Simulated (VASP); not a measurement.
Given:

```yaml
crystal:
  lattice:
    - [1.78781, -3.09658, 0.00000]
    - [1.78781, 3.09658, 0.00000]
    - [0.00000, 0.00000, 6.55909]
  atoms:
    - { symbol: Ti, position: [0.00000, 0.00000, 0.00000] }
    - { symbol: Se, position: [0.33333, 0.66667, 0.23619] }
    - { symbol: Se, position: [0.66667, 0.33333, 0.76381] }
```

Level of theory: PBE GGA, VASP's PBE PAW potentials (set 64) (plane waves; VASP). Numerical set-up: 480 eV cut-off, 10×10×4 Γ-centred mesh, first-order Methfessel-Paxton smearing of 0.10 eV, potentials Ti_sv Se.

Without a dispersion term in the relaxation, distances and binding between the weakly bound layers, chains or molecules are unreliable, and so is what depends on them.

Question: Give the stress tensor in GPa (positive for a compressed cell).

Answer: 
```
-1.51   0.00   0.00
 0.00  -1.51   0.00
 0.00   0.00  -1.00
```
The pressure is its mean diagonal, -1.34 GPa.

The compound is TiSe2 in the 1T layered structure. This cell was strained or had an atom moved on purpose.
